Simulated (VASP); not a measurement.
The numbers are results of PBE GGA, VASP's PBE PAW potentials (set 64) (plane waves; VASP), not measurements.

Input for VASP

**KPOINTS**
```
Automatic mesh
0
Gamma
 1 1 1
```

### INCAR
```
ALGO = Fast
NELM = 100   # most electronic steps
SIGMA = 0.05   # width (eV)
EDIFFG = -0.03
SYSTEM = Mg32O31S
PREC = Normal
IBRION = 2   # conjugate gradients
ISMEAR = 0
NSW = 60
NELMIN = 4
ISIF = 2
ISYM = 0
LCHARG = .FALSE.
ENCUT = 400   # plane-wave cut-off (eV)
NELECT = 258.0
LREAL = Auto
GGA = PE
LWAVE = .FALSE.
LASPH = .TRUE.   # aspherical one-centre terms
EDIFF = 1E-5   # SCF stop (eV)
```

**POSCAR**
```
Mg32O31S
1.0
  8.4869590160   0.0000000000   0.0000000000
  0.0000000000   8.4869590160   0.0000000000
  0.0000000000   0.0000000000   8.4869590160
Mg O S
32 31 1
Cart
  4.2434795080   0.0000000000   0.0000000000
  6.3652192620   2.1217397540   0.0000000000
  6.3652192620   0.0000000000   2.1217397540
  0.0000000000   0.0000000000   0.0000000000
  2.1217397540   2.1217397540   0.0000000000
  4.2336261486   4.2288564776   0.0316648441
  6.3652192620   6.3652192620   0.0000000000
  2.1217397540   0.0000000000   2.1217397540
  4.1939326413   2.1615011570   2.1070403410
  6.3599233996   4.2846497462   2.1360827147
  4.2434795080   0.0000000000   4.2434795080
  6.3652192620   2.1217397540   4.2434795080
  6.3652192620   0.0000000000   6.3652192620
  0.0000000000   4.2434795080   0.0000000000
  2.1217397540   6.3652192620   0.0000000000
  0.0000000000   2.1217397540   2.1217397540
  2.0740600182   4.2903529826   2.1668903760
  4.2741768388   6.3538212760   2.1430420211
  0.0000000000   0.0000000000   4.2434795080
  2.1217397540   2.1217397540   4.2434795080
  4.2016642609   4.2523059454   4.2663603495
  6.3652192620   6.3652192620   4.2434795080
  2.1217397540   0.0000000000   6.3652192620
  4.2434795080   2.1217397540   6.3652192620
  6.3652192620   4.2434795080   6.3652192620
  0.0000000000   6.3652192620   2.1217397540
  0.0000000000   4.2434795080   4.2434795080
  2.1217397540   6.3652192620   4.2434795080
  0.0000000000   2.1217397540   6.3652192620
  2.1217397540   4.2434795080   6.3652192620
  4.2434795080   6.3652192620   6.3652192620
  0.0000000000   6.3652192620   6.3652192620
  6.3482453440   2.0773869062   2.1102738724
  0.0000000000   4.2434795080   2.1217397540
  0.0000000000   2.1217397540   4.2434795080
  2.1676032805   2.1114280988   2.1247271636
  6.3448250995   6.3697173503   2.1684180286
  0.0000000000   0.0000000000   2.1217397540
  4.2238237109   2.0853391868   4.2913714177
  6.4082651181   4.2334479224   4.2402968984
  0.0000000000   6.3652192620   4.2434795080
  6.3652192620   2.1217397540   6.3652192620
  0.0000000000   4.2434795080   6.3652192620
  0.0000000000   2.1217397540   0.0000000000
  2.1520891194   6.3948981577   2.0861793957
  4.2434795080   0.0000000000   2.1217397540
  2.0947851722   4.2730989950   4.2264037465
  4.2814586496   6.3855370419   4.2106858984
  6.3652192620   0.0000000000   4.2434795080
  2.1217397540   2.1217397540   6.3652192620
  4.2434795080   4.2434795080   6.3652192620
  6.3652192620   6.3652192620   6.3652192620
  0.0000000000   0.0000000000   6.3652192620
  4.2808051538   2.1003101825   8.4637471831
  6.3219612319   4.2703831681   8.4804580054
  0.0000000000   6.3652192620   0.0000000000
  2.1217397540   0.0000000000   4.2434795080
  2.1217397540   6.3652192620   6.3652192620
  4.2434795080   0.0000000000   6.3652192620
  2.1380347153   4.2650278969   8.4776827698
  4.2451259780   6.3772707438   8.4588247469
  6.3652192620   0.0000000000   0.0000000000
  2.1217397540   0.0000000000   0.0000000000
  4.2644932185   4.2891817823   2.1320174614
```

POTCAR, in this order: Mg O S (PBE.64 set). Program: vasp_gam.

The run wrote:

OSZICAR:
```
...
RMM:   6    -0.356749306341E+03    0.50607E+02   -0.22935E+02   324   0.312E+01    0.136E+01
RMM:   7    -0.357371879529E+03   -0.62257E+00   -0.14550E+01   324   0.713E+00    0.974E+00
RMM:   8    -0.357073279645E+03    0.29860E+00   -0.16520E+00   324   0.435E+00    0.167E+00
RMM:   9    -0.357064560725E+03    0.87189E-02   -0.30654E-01   324   0.112E+00    0.833E-01
RMM:  10    -0.357076086274E+03   -0.11526E-01   -0.11094E-01   325   0.713E-01    0.608E-01
RMM:  11    -0.357067206541E+03    0.88797E-02   -0.20135E-02   324   0.337E-01    0.179E-01
RMM:  12    -0.357068629136E+03   -0.14226E-02   -0.25720E-02   324   0.345E-01    0.247E-01
RMM:  13    -0.357067069126E+03    0.15600E-02   -0.57613E-03   324   0.169E-01    0.409E-02
RMM:  14    -0.357067205206E+03   -0.13608E-03   -0.18734E-03   326   0.925E-02    0.580E-02
RMM:  15    -0.357067136296E+03    0.68910E-04   -0.11394E-04   316   0.289E-02    0.347E-02
RMM:  16    -0.357067116604E+03    0.19692E-04   -0.16038E-04   305   0.269E-02    0.455E-03
RMM:  17    -0.357067119232E+03   -0.26277E-05   -0.90432E-06   195   0.691E-03
   1 F= -.35706712E+03 E0= -.35706712E+03  d E =-.357067E+03
       N       E                     dE             d eps       ncg     rms          rms(c)
DAV:   1    -0.358603749792E+03   -0.15366E+01   -0.72086E+01   328   0.241E+01    0.331E+00
RMM:   2    -0.358889621232E+03   -0.28587E+00   -0.41963E+00   324   0.469E+00    0.209E+00
RMM:   3    -0.358871096762E+03    0.18524E-01   -0.33322E-01   325   0.134E+00    0.234E+00
RMM:   4    -0.358851003381E+03    0.20093E-01   -0.64886E-02   325   0.532E-01    0.176E+00
RMM:   5    -0.358837819383E+03    0.13184E-01   -0.57071E-02   325   0.475E-01    0.337E-01
RMM:   6    -0.358837916000E+03   -0.96617E-04   -0.10355E-02   325   0.194E-01    0.277E-01
RMM:   7    -0.358837324494E+03    0.59151E-03   -0.45950E-03   328   0.931E-02    0.691E-02
RMM:   8    -0.358837331073E+03   -0.65791E-05   -0.37454E-04   302   0.375E-02    0.241E-02
RMM:   9    -0.358837314949E+03    0.16124E-04   -0.14178E-04   295   0.206E-02    0.156E-02
RMM:  10    -0.358837315877E+03   -0.92736E-06   -0.27328E-05   211   0.913E-03
   2 F= -.35883732E+03 E0= -.35883732E+03  d E =-.177020E+01
       N       E                     dE             d eps       ncg     rms          rms(c)
DAV:   1    -0.359063620245E+03   -0.22631E+00   -0.52437E+00   344   0.624E+00    0.114E+00
RMM:   2    -0.359077058540E+03   -0.13438E-01   -0.23391E-01   326   0.116E+00    0.530E-01
RMM:   3    -0.359074501644E+03    0.25569E-02   -0.22010E-02   326   0.331E-01    0.336E-01
RMM:   4    -0.359073229105E+03    0.12725E-02   -0.82509E-03   326   0.182E-01    0.189E-01
RMM:   5    -0.359073182596E+03    0.46510E-04   -0.15242E-03   325   0.694E-02    0.121E-01
RMM:   6    -0.359073196239E+03   -0.13644E-04   -0.35987E-04   310   0.331E-02    0.497E-02
RMM:   7    -0.359073202993E+03   -0.67539E-05   -0.10421E-04   262   0.156E-02    0.114E-02
RMM:   8    -0.359073202881E+03    0.11192E-06   -0.20314E-05   205   0.791E-03
   3 F= -.35907320E+03 E0= -.35907320E+03  d E =-.200608E+01
       N       E                     dE             d eps       ncg     rms          rms(c)
DAV:   1    -0.359241591163E+03   -0.16839E+00   -0.51807E+01   352   0.201E+01    0.135E+00
RMM:   2    -0.359339726445E+03   -0.98135E-01   -0.11794E+00   324   0.284E+00    0.512E-01
RMM:   3    -0.359335521894E+03    0.42046E-02   -0.65211E-02   325   0.736E-01    0.425E-01
RMM:   4    -0.359330427507E+03    0.50944E-02   -0.19218E-02   325   0.327E-01    0.134E-01
RMM:   5    -0.359330276227E+03    0.15128E-03   -0.24958E-03   326   0.113E-01    0.636E-02
RMM:   6    -0.359330295180E+03   -0.18952E-04   -0.42074E-04   325   0.432E-02    0.288E-02
RMM:   7    -0.359330297787E+03   -0.26077E-05   -0.11867E-04   294   0.225E-02    0.774E-03
RMM:   8    -0.359330299446E+03   -0.16588E-05   -0.23765E-05   215   0.854E-03
   4 F= -.35933030E+03 E0= -.35933030E+03  d E =-.257097E+00
       N       E                     dE             d eps       ncg     rms          rms(c)
DAV:   1    -0.359339229906E+03   -0.89321E-02   -0.78365E+00   368   0.780E+00    0.497E-01
RMM:   2    -0.359353823617E+03   -0.14594E-01   -0.17601E-01   324   0.111E+00    0.197E-01
RMM:   3    -0.359353160501E+03    0.66312E-03   -0.96505E-03   325   0.284E-01    0.148E-01
RMM:   4    -0.359352382498E+03    0.77800E-03   -0.33893E-03   325   0.135E-01    0.390E-02
RMM:   5    -0.359352378645E+03    0.38535E-05   -0.32086E-04   325   0.426E-02    0.215E-02
RMM:   6    -0.359352383556E+03   -0.49114E-05   -0.81403E-05   288   0.181E-02
   5 F= -.35935238E+03 E0= -.35935238E+03  d E =-.279181E+00
       N       E                     dE             d eps       ncg     rms          rms(c)
DAV:   1    -0.359364825148E+03   -0.12447E-01   -0.15365E+01   348   0.111E+01    0.723E-01
RMM:   2    -0.359393807931E+03   -0.28983E-01   -0.35916E-01   324   0.160E+00    0.279E-01
RMM:   3    -0.359391995963E+03    0.18120E-02   -0.20305E-02   325   0.417E-01    0.195E-01
RMM:   4    -0.359390418067E+03    0.15779E-02   -0.73935E-03   325   0.196E-01    0.492E-02
RMM:   5    -0.359390428477E+03   -0.10410E-04   -0.61403E-04   326   0.607E-02    0.301E-02
RMM:   6    -0.359390436484E+03   -0.80071E-05   -0.17561E-04   308   0.268E-02    0.142E-02
RMM:   7    -0.359390438163E+03   -0.16784E-05   -0.35337E-05   233   0.122E-02
   6 F= -.35939044E+03 E0= -.35939044E+03  d E =-.380546E-01
       N       E                     dE             d eps       ncg     rms          rms(c)
DAV:   1    -0.359390894475E+03   -0.45799E-03   -0.26168E-01   392   0.145E+00    0.912E-02
RMM:   2    -0.359391388986E+03   -0.49451E-03   -0.61125E-03   324   0.208E-01    0.363E-02
RMM:   3    -0.359391357963E+03    0.31023E-04   -0.33857E-04   325   0.540E-02    0.248E-02
RMM:   4    -0.359391330776E+03    0.27187E-04   -0.12329E-04   304   0.254E-02    0.663E-03
RMM:   5    -0.359391330781E+03   -0.55697E-08   -0.97214E-06   198   0.769E-03
   7 F= -.35939133E+03 E0= -.35939133E+03  d E =-.389472E-01
       N       E                     dE             d eps       ncg     rms          rms(c)
DAV:   1    -0.359395596437E+03   -0.42657E-02   -0.14238E+00   352   0.344E+00    0.188E-01
RMM:   2    -0.359398417314E+03   -0.28209E-02   -0.32516E-02   324   0.488E-01    0.889E-02
RMM:   3    -0.359398332628E+03    0.84686E-04   -0.17003E-03   325   0.120E-01    0.648E-02
RMM:   4    -0.359398206397E+03    0.12623E-03   -0.66259E-04   325   0.622E-02    0.193E-02
RMM:   5    -0.359398202076E+03    0.43205E-05   -0.49670E-05   263   0.177E-02
   8 F= -.35939820E+03 E0= -.35939820E+03  d E =-.687129E-02
       N       E                     dE             d eps       ncg     rms          rms(c)
DAV:   1    -0.359398254206E+03   -0.47810E-04   -0.62581E-01   368   0.228E+00    0.125E-01
RMM:   2    -0.359399521611E+03   -0.12674E-02   -0.14417E-02   324   0.326E-01    0.610E-02
RMM:   3    -0.359399484966E+03    0.36645E-04   -0.75508E-04   325   0.799E-02    0.442E-02
RMM:   4    -0.359399429898E+03    0.55068E-04   -0.29931E-04   325   0.418E-02    0.134E-02
RMM:   5    -0.359399427533E+03    0.23650E-05   -0.24088E-05   211   0.121E-02
   9 F= -.35939943E+03 E0= -.35939943E+03  d E =-.809675E-02
       N       E                     dE             d eps       ncg     rms          rms(c)
DAV:   1    -0.359400120433E+03   -0.69054E-03   -0.77006E-01   352   0.251E+00    0.136E-01
RMM:   2    -0.359401523862E+03   -0.14034E-02   -0.16441E-02   324   0.348E-01    0.607E-02
RMM:   3    -0.359401467513E+03    0.56348E-04   -0.85425E-04   324   0.861E-02    0.441E-02
RMM:   4    -0.359401403570E+03    0.63944E-04   -0.33021E-04   324   0.430E-02    0.130E-02
RMM:   5    -0.359401403148E+03    0.42228E-06   -0.30230E-05   225   0.131E-02
  10 F= -.35940140E+03 E0= -.35940140E+03  d E =-.197561E-02
```

File OUTCAR:
```
------------------------ aborting loop because EDIFF is reached ----------------------------------------
  FORCE on cell =-STRESS in cart. coord.  units (eV):
  Direction    XX          YY          ZZ          XY          YZ          ZX
  --------------------------------------------------------------------------------------
  Total       33.9716964     33.9538860     33.8920174      0.0022786      0.0020397     -0.0033734
  in kB       89.0372016     88.9905219     88.8283690      0.0059720      0.0053458     -0.0088414
  external PRESSURE =      88.9520308 kB  Pullay stress =       0.0000000 kB
  volume of cell :      611.30
      direct lattice vectors                 reciprocal lattice vectors
     8.486959016  0.000000000  0.000000000     0.117827834  0.000000000  0.000000000
     0.000000000  8.486959016  0.000000000     0.000000000  0.117827834  0.000000000
     0.000000000  0.000000000  8.486959016     0.000000000  0.000000000  0.117827834
  FREE ENERGIE OF THE ION-ELECTRON SYSTEM (eV)
  ---------------------------------------------------
  free  energy   TOTEN  =      -359.4014031477 eV

  energy  without entropy=     -359.4014031477  energy(sigma->0) =     -359.40140315

 reached required accuracy - stopping structural energy minimisation
```
(Selected blocks of OUTCAR.)

File CONTCAR:
```
Mg32O31S
   1.00000000000000
     8.4869590160000001    0.0000000000000000    0.0000000000000000
     0.0000000000000000    8.4869590160000001    0.0000000000000000
     0.0000000000000000    0.0000000000000000    8.4869590160000001
  Mg              O               S
    32    31     1
Direct
     0.5001612877057452    0.0003196434915552    0.9953329278297511
     0.7499667776691418    0.2502788348890744    0.0002044659116603
     0.7545532827488262    0.0004820937515113    0.2500577301789663
     0.0000021023265188    0.0002043067357525    0.9984462897231655
     0.2498181067935442    0.2504764337716715    0.0001202018819953
     0.4998915368745376    0.5002819727728346    0.9806549693621129
     0.7500644679513947    0.7501697544724318    0.0000175445740954
     0.2455995106874326    0.0004878469743951    0.2498574145329769
     0.4997330699954421    0.2307564049271293    0.2500032168832120
     0.7694898521727952    0.5003484467267955    0.2503151074623857
     0.5000419777740081    0.0004029986977127    0.5047472198207288
     0.7498148125172763    0.2503095815487580    0.5000764756878495
     0.7517272375904722    0.0001930341332662    0.7500939681090423
     0.9998172311249611    0.5003602059155035    0.9956567531163065
     0.2502105555630522    0.7504253885537516    0.9999959729257235
     0.0000290318323171    0.2459355880958378    0.2499987106921951
     0.2301610737275649    0.5008511414445671    0.2501168515060433
     0.5003741508785423    0.7701591211918302    0.2501593869942860
     0.0000215459866682    0.0002593954193322    0.5015576165847321
     0.2497961817872497    0.2503464049178539    0.5000506206566204
     0.4995415183636006    0.5002235963181358    0.5199508056764756
     0.7500777994033583    0.7501711563529442    0.5002166489744071
     0.2484464105323648    0.0002950488969421    0.7500764461263408
     0.4998466991449816    0.2457043499389274    0.7501720726762525
     0.7543853321025483    0.4999889559842174    0.7502188678738060
     0.0000234381568169    0.7550007673374889    0.2499843688485352
     0.9999284937864482    0.5002369721902129    0.5047988099356442
     0.2500905887903735    0.7505584114261998    0.5000387438469280
     0.9999289438401435    0.2486110797768933    0.7501513549984257
     0.2453149923103798    0.5002727634200475    0.7502271706315281
     0.5001087005842999    0.7546254480791239    0.7500638367703300
     0.0000923157133988    0.7516367927111897    0.7501111332075874
     0.7538597993927443    0.2465064772299486    0.2501037095977722
     0.9999904187590561    0.5005193322283241    0.2500866434400151
     0.9999432410115203    0.2498836867924387    0.5002827452867740
     0.2460028217054785    0.2465529796041629    0.2500435423896702
     0.7539378523306336    0.7543962508396709    0.2501718026564121
     0.9999960662607251    0.0005372592684331    0.2499205360027609
     0.4997061387084897    0.2464474426110582    0.5041831518320103
     0.7537557162759891    0.5001418914736678    0.5042895904911778
     0.9999830247401690    0.7506201405489563    0.5003549802380984
     0.7502734169306930    0.2497780014215702    0.7501821807424036
     0.9998096935477203    0.5001596197181359    0.7502431074141719
     0.9998188298820562    0.2499257455042294    0.9998615491643438
     0.2460825252002080    0.7544833441882838    0.2500094419703618
     0.5001062858354121    0.0005605232191137    0.2500332031094365
     0.2459256180414273    0.5004494893868554    0.5042522428988617
     0.5000999924448815    0.7542222341178341    0.5042366871202584
     0.7503047171580373    0.0004544547382248    0.5004450772542636
     0.2494890742369761    0.2498909097683486    0.7501062067602139
     0.4998434819396166    0.5002365461632436    0.7502635837021804
     0.7504697410002488    0.7503910894826166    0.7500561767275892
     0.0000520825292935    0.0001346322386612    0.7500731079216916
     0.4998967354461270    0.2463721910157735    0.9961296947622361
     0.7537950059136560    0.5001915987549259    0.9961989279718934
     0.0001134668014611    0.7505789636148892    0.9997084068777295
     0.2497503751814069    0.0003908567350207    0.5003793846507658
     0.2496867390916155    0.7506600800475157    0.7502017683033770
     0.5001297770355603    0.0002705202656249    0.7500862987588948
     0.2459821095109427    0.5004564219103054    0.9962081328805588
     0.5001499020987481    0.7541931760918593    0.9960626275301129
     0.7503789327016392    0.0002514994469609    0.9996812971320627
     0.2497400418543352    0.0003626340463993    0.9995601504873277
     0.4998393499969166    0.5006270666630638    0.2503303399244687
```

**OUTCAR**
```
 val. band max:        7.7962779022   @ k =   0.0000   0.0000   0.0000

 cond. band min:      10.6414983237   @ k =   0.0000   0.0000   0.0000


 Fermi energy:         8.0797053070

 k-point     1 :       0.0000    0.0000    0.0000
  band No.  band energies     occupation
      1     -13.9947      2.00000
      2     -13.4319      2.00000
      3     -13.4315      2.00000
      4     -13.2568      2.00000
      5     -13.2076      2.00000
      6     -13.2070      2.00000
      7     -13.2065      2.00000
      8     -13.0511      2.00000
      9     -13.0491      2.00000
     10     -12.8988      2.00000
     11     -12.7818      2.00000
     12     -12.7810      2.00000
     13     -12.7803      2.00000
     14     -12.7594      2.00000
     15     -12.7591      2.00000
     16     -12.7590      2.00000
     17     -12.7413      2.00000
     18     -12.7407      2.00000
     19     -12.7400      2.00000
     20     -12.7278      2.00000
     21     -12.6909      2.00000
     22     -12.6909      2.00000
     23     -12.6907      2.00000
     24     -12.5073      2.00000
     25     -12.5064      2.00000
     26     -12.4899      2.00000
     27     -12.4364      2.00000
     28     -12.4361      2.00000
     29     -12.3893      2.00000
     30     -12.3884      2.00000
     31     -12.3879      2.00000
     32      -7.8912      2.00000
     33      -1.4639      2.00000
     34      -1.4638      2.00000
     35      -1.4637      2.00000
     36      -1.3234      2.00000
     37      -0.8878      2.00000
     38      -0.8878      2.00000
     39      -0.8878      2.00000
     40      -0.3876      2.00000
     41      -0.3874      2.00000
     42      -0.3869      2.00000
     43      -0.3813      2.00000
     44      -0.3808      2.00000
     45      -0.3805      2.00000
     46      -0.2919      2.00000
     47      -0.2916      2.00000
     48      -0.2257      2.00000
     49      -0.2253      2.00000
     50      -0.2244      2.00000
     51      -0.0233      2.00000
...
```

At this cut-off the stress carries a Pulay error, which pulls relaxed volumes low. The cell is charged, with a uniform compensating background. The supercell is sampled at Γ alone, which is coarse: total energies, pressure and levels can be off, energies of defects by several tenths of an eV.

The cell is a supercell with a defect, built from MgO (rock salt): S_O, charge -2. The two extra electrons fill level 129 at 7.80 eV, far above level 128 at 3.46 eV. This is most likely the bottom of MgO's conduction band and not a level bound to sulfur. The printed "val. band max" and "cond. band min" are then both conduction levels at Γ, and their distance is no band gap. The run is not spin-polarised, so no state with unpaired spins was tried.
